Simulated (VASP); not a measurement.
All values below come from PBE GGA, VASP's PBE PAW potentials (set 64) (plane waves; VASP).

VASP input:

### POSCAR
```
Zn35O36
1
    4.9323206951    -8.5430314022     0.0000000000
    4.9323206951     8.5430314022     0.0000000000
    0.0000000000     0.0000000000    10.5847754187
Zn O
35 36
Direct
  0.2223909162   0.1116141780   0.2509341599
  0.1109743376   0.2222424855   0.0005934795
  0.2223071309   0.1114231093   0.7508020355
  0.1135419829   0.2249310514   0.5007342961
  0.2250240733   0.4458174308   0.2514521132
  0.1110340975   0.5552527655   0.0005366616
  0.2243048747   0.4453444461   0.7475586528
  0.1137370496   0.5553555407   0.5008027270
  0.2224176743   0.7774741382   0.2508989908
  0.1110635298   0.8887408960   0.0014568450
  0.2224545267   0.7773717294   0.7508000146
  0.1109776014   0.8888600438   0.5014876139
  0.5544169298   0.1106279880   0.2515267057
  0.4445395667   0.2222183644   0.0006772224
  0.5557873392   0.1111876092   0.7507054386
  0.4443565838   0.2250769845   0.5007272709
  0.5539593159   0.4459035144   0.2514775601
  0.4442929397   0.5554940307   0.9931565515
  0.5544685789   0.4454093389   0.7476987314
  0.5539421575   0.7747986990   0.2513347579
  0.4446341731   0.8889286779   0.0004599255
  0.5542357160   0.7752032050   0.7474088715
  0.4444807376   0.8861096625   0.5007717695
  0.8892285099   0.1105911010   0.2514814653
  0.7776947532   0.2221027966   0.0019630049
  0.8885949814   0.1111380334   0.7507130790
  0.7776576582   0.2222211585   0.4986524430
  0.8893489363   0.4455227172   0.2515888902
  0.7775911507   0.5552951421   0.0006132776
  0.8886175268   0.4439799594   0.7506801700
  0.7747412826   0.5554360883   0.5006923784
  0.8882818184   0.7775108293   0.2509144680
  0.7775453689   0.8888318661   0.0004988362
  0.8882489542   0.7774773653   0.7508424933
  0.7747776567   0.8860785012   0.5007179443
  0.2217886779   0.1106044062   0.4411478389
  0.1108986794   0.2215258346   0.1896183754
  0.2220554728   0.1107168427   0.9403204426
  0.1103419521   0.2212428898   0.6902764498
  0.2004207905   0.4335271920   0.4332509283
  0.1109777641   0.5560975802   0.1896077812
  0.2191286075   0.4427228380   0.9404481483
  0.1103771920   0.5555557458   0.6903465490
  0.2218712236   0.7779266986   0.4411047664
  0.1110123200   0.8888869643   0.1914143560
  0.2220653519   0.7777867665   0.9403149779
  0.1110234885   0.8887507801   0.6908580003
  0.5540854873   0.1104021364   0.4413424154
  0.4437000168   0.2215551622   0.1896783172
  0.5560278450   0.1113653511   0.9402661410
  0.4440647767   0.2213077842   0.6902801272
  0.5663132797   0.4336416661   0.4332844804
  0.4442846464   0.5555108669   0.1852806677
  0.5569307961   0.4428239756   0.9405921294
  0.4443937064   0.5554088329   0.7113755565
  0.5663151312   0.7995100923   0.4332380848
  0.4437815785   0.8889952127   0.1895057948
  0.5569618111   0.7805862692   0.9403560676
  0.4441933035   0.8894508460   0.6903125761
  0.8893362124   0.1103591889   0.4413045154
  0.7776777756   0.2222955891   0.1922933331
  0.8885935042   0.1112714117   0.9403153639
  0.7776528116   0.2221155224   0.6891012652
  0.8895061308   0.4458299155   0.4413766918
  0.7783259613   0.5561412249   0.1896901598
  0.8885991160   0.4438561614   0.9402849672
  0.7784760250   0.5556391308   0.6903086827
  0.8893212238   0.7780134170   0.4411699414
  0.7782854533   0.8889658577   0.1895668184
  0.8891183007   0.7778132119   0.9402801580
  0.7784731559   0.8894321868   0.6902542857
```

KPOINTS:
```
Automatic mesh
0
Gamma
1 1 1
0 0 0
```

### INCAR
```
! general
SYSTEM     = Zn35O36
PREC       = Normal
ENCUT      = 400
LREAL      = Auto
LASPH      = T
ISYM       = 0
NELECT     = 637.0

! electronic loop
EDIFF      = 1E-6
NELM       = 100
NELMIN     = 4
ALGO       = Fast
LMAXMIX    = 4

! smearing
ISMEAR     = 0
SIGMA      = 0.05

! functional
GGA        = PE

! spin
ISPIN      = 2
MAGMOM     = 71*0.0423
NUPDOWN    = 3

! output
LWAVE      = T
LCHARG     = F
LORBIT     = 11

! other
LHYPERFINE = T
```

POTCAR, in this order: Zn O (PBE.64 set). Program: vasp_gam. Read from the step before: WAVECAR.

The resulting files:

### OSZICAR
```
       N       E                     dE             d eps       ncg     rms          rms(c)
DAV:   1    -0.312384695227E+03   -0.31238E+03   -0.96969E-04  2056   0.122E-01    0.147E-01
RMM:   2    -0.312384957961E+03   -0.26273E-03   -0.13518E-03  1785   0.503E-02    0.362E-01
RMM:   3    -0.312384543409E+03    0.41455E-03   -0.51728E-04  1691   0.405E-02    0.594E-02
RMM:   4    -0.312384560061E+03   -0.16653E-04   -0.13109E-04  1752   0.145E-02    0.130E-02
RMM:   5    -0.312384567137E+03   -0.70760E-05   -0.30365E-05  1566   0.833E-03    0.902E-03
RMM:   6    -0.312384568136E+03   -0.99857E-06   -0.57825E-06  1310   0.325E-03
   1 F= -.31238457E+03 E0= -.31237684E+03  d E =-.154653E-01  mag=     3.0000
```

**OUTCAR**
```
------------------------ aborting loop because EDIFF is reached ----------------------------------------
  FORCE on cell =-STRESS in cart. coord.  units (eV):
  Direction    XX          YY          ZZ          XY          YZ          ZX
  --------------------------------------------------------------------------------------
  Total      -12.9564991    -12.5442962    -14.9258456      0.0008628     -0.0025834      0.0156805
  in kB      -23.2714423    -22.5310758    -26.8086271      0.0015498     -0.0046400      0.0281641
  external PRESSURE =     -24.2037151 kB  Pullay stress =       0.0000000 kB
  volume of cell :      892.02
      direct lattice vectors                 reciprocal lattice vectors
     4.932320695 -8.543031402  0.000000000     0.101372159 -0.058527234  0.000000000
     4.932320695  8.543031402  0.000000000     0.101372159  0.058527234  0.000000000
     0.000000000  0.000000000 10.584775419     0.000000000  0.000000000  0.094475316
 POSITION                                       TOTAL-FORCE (eV/Angst)
 -----------------------------------------------------------------------------------
      1.64742     -0.94637      2.65608        -0.006667      0.001537      0.000331
      1.64353      0.95057      0.00628        -0.001730     -0.002036     -0.000607
      1.64606     -0.94729      7.94707        -0.003897     -0.003940      0.014043
      1.66946      0.95160      5.30016         0.007329     -0.004155     -0.002714
      3.30881      1.88624      2.66156         0.007484     -0.003774      0.015784
      3.28634      3.79497      0.00568        -0.002321      0.000457     -0.000286
      3.30293      1.88835      7.91274         0.006358     -0.006679      0.000309
      3.30018      3.77276      5.30088         0.006856      0.003421     -0.006223
      4.93179      4.74186      2.65571         0.000067      0.003143     -0.000201
      4.93136      6.64372      0.01542         0.001025      0.004249      0.003075
      4.93146      4.74068      7.94705        -0.001066      0.019411      0.007951
      4.93152      6.64547      5.30813         0.004185     -0.007736      0.005637
      3.28021     -3.79130      2.66235        -0.003309     -0.006413      0.011730
      3.28866     -1.89930      0.00717         0.004151      0.003348     -0.003712
      3.28973     -3.79823      7.94605         0.004455      0.001485      0.000282
      3.30186     -1.87331      5.30009        -0.000335      0.000002      0.000558
      4.93164     -0.92312      2.66183         0.002433      0.009837      0.013675
      4.93127      0.94999     10.51234        -0.002350     -0.005397     -0.027577
      4.93172     -0.93170      7.91422        -0.005141      0.008691      0.002224
      6.55378      1.88678      2.66032        -0.003316     -0.003349      0.022820
      6.57756      3.79562      0.00487         0.000466     -0.007236     -0.001636
      6.55722      1.88773      7.91116         0.015406      0.009049      0.005813
      6.56290      3.77285      5.30056        -0.005989      0.008823     -0.004346
      4.93143     -6.65192      2.66187         0.000655     -0.001838      0.009061
      4.93132     -4.74644      0.02078         0.004747      0.002449      0.007126
      4.93100     -6.64184      7.94613         0.001227      0.009047      0.004055
      4.93172     -4.74511      5.27812        -0.001322      0.003366      0.002667
      6.58402     -3.79162      2.66301         0.001941     -0.003759      0.007398
      6.57422     -1.89908      0.00649        -0.002353     -0.000285     -0.001283
      6.57280     -3.79855      7.94578        -0.007123     -0.000662      0.006098
      6.56086     -1.87353      5.29972         0.008854     -0.001834      0.006505
      8.21622     -0.94632      2.65587         0.005856      0.001642      0.001056
      8.21911      0.95072      0.00528        -0.002839      0.002601     -0.000069
      8.21590     -0.94633      7.94750         0.010267     -0.013306      0.001932
      8.19188      0.95085      5.29999         0.002167     -0.007343     -0.003663
      1.63947     -0.94985      4.66945         0.000282     -0.003159      0.003431
      1.63962      0.94509      2.00707        -0.010665     -0.000015      0.002892
      1.64134     -0.95117      9.95308        -0.015950     -0.004328     -0.013955
      1.63548      0.94743      7.30642        -0.005061      0.003133     -0.010115
      3.12683      1.99144      4.58586        -0.003215     -0.001718      0.002737
      3.29023      3.80267      2.00696        -0.004973      0.008866     -0.000821
      3.26446      1.91017      9.95443        -0.000428      0.004486      0.008153
      3.28459      3.80317      7.30716         0.001560      0.003920     -0.011138
      4.93132      4.75040      4.66899         0.002667      0.000213      0.008087
      4.93182      6.64541      2.02608        -0.001751     -0.002853     -0.019686
      4.93159      4.74755      9.95302        -0.000370      0.014964     -0.016756
      4.93121      6.64415      7.31258        -0.004107     -0.001244      0.002663
      3.27747     -3.79040      4.67151         0.006337     -0.002265      0.009927
      3.28125     -1.89779      2.00770        -0.001977     -0.008830      0.001945
      3.29180     -3.79877      9.95251        -0.002760     -0.003400     -0.007456
      3.28183     -1.90302      7.30646         0.000326     -0.008128     -0.008419
      4.93210     -1.13342      4.58622        -0.010287      0.002047     -0.005140
      4.93131      0.95021      1.96115         0.000332     -0.000915      0.008575
      4.93111     -0.97482      9.95596         0.003561      0.000394      0.007689
      4.93135      0.94841      7.52975        -0.020473     -0.007786      0.015380
      6.73669      1.99219      4.58573        -0.005356     -0.005323     -0.011928
      6.57368      3.80347      2.00588         0.003570      0.006159      0.003998
      6.59722      1.91043      9.95346         0.010095      0.005200      0.011697
      6.57796      3.80385      7.30680         0.000356     -0.001864     -0.009563
      4.93082     -6.65483      4.67111         0.001596      0.009922      0.008241
      4.93219     -4.74465      2.03538        -0.002362     -0.000479     -0.027279
      4.93165     -6.64069      9.95303        -0.003202     -0.000027     -0.011621
      4.93118     -4.74597      7.29398         0.000464     -0.001403     -0.010982
      6.58631     -3.79034      4.67187        -0.010798     -0.007167      0.010846
      6.58202     -1.89813      2.00783         0.004567     -0.006370     -0.002798
      6.57210     -3.79945      9.95271        -0.001752      0.001835     -0.007592
      6.58028     -1.90370      7.30676         0.007270     -0.003016     -0.011603
      8.22383     -0.95091      4.66968        -0.004752      0.005403     -0.000398
      8.22342      0.94555      2.00652         0.007710     -0.004339      0.001650
      8.22184     -0.95088      9.95265         0.012120     -0.005822     -0.009471
      8.22664      0.94793      7.30619         0.001255      0.001091     -0.009003
 -----------------------------------------------------------------------------------
    total drift:                                0.013807      0.009065      0.109080
  FREE ENERGIE OF THE ION-ELECTRON SYSTEM (eV)
  ---------------------------------------------------
  free  energy   TOTEN  =      -312.3845681359 eV

  energy  without entropy=     -312.3691028121  energy(sigma->0) =     -312.37683547

 total charge

# of ion       s       p       d       tot
------------------------------------------
    1        0.451   0.457   9.887  10.796
    2        0.452   0.462   9.889  10.804
    3        0.451   0.457   9.888  10.797
    4        0.459   0.476   9.880  10.815
    5        0.455   0.466   9.879  10.800
    6        0.452   0.461   9.889  10.803
    7        0.455   0.469   9.886  10.811
    8        0.459   0.476   9.880  10.815
    9        0.451   0.457   9.887  10.795
   10        0.450   0.455   9.888  10.793
   11        0.451   0.457   9.888  10.796
   12        0.452   0.460   9.887  10.798
   13        0.450   0.453   9.885  10.788
...
```
(Selected blocks of OUTCAR.)

At this cut-off the stress carries a Pulay error, which pulls relaxed volumes low. The cell is charged, with a uniform compensating background.  The supercell is sampled at Γ alone, which is coarse: total energies, pressure and levels can be off, energies of defects by several tenths of an eV.

The cell is a supercell with a defect, built from ZnO (wurtzite): vac_Zn, charge -1. NUPDOWN = 3 holds it in an excited high-spin state: the highest filled spin-up level (1.52 eV) lies above the lowest empty spin-down level (0.83 eV). With its single hole, this charge state would normally have one unpaired electron, so the energy and forces here aren't those of the ground state.
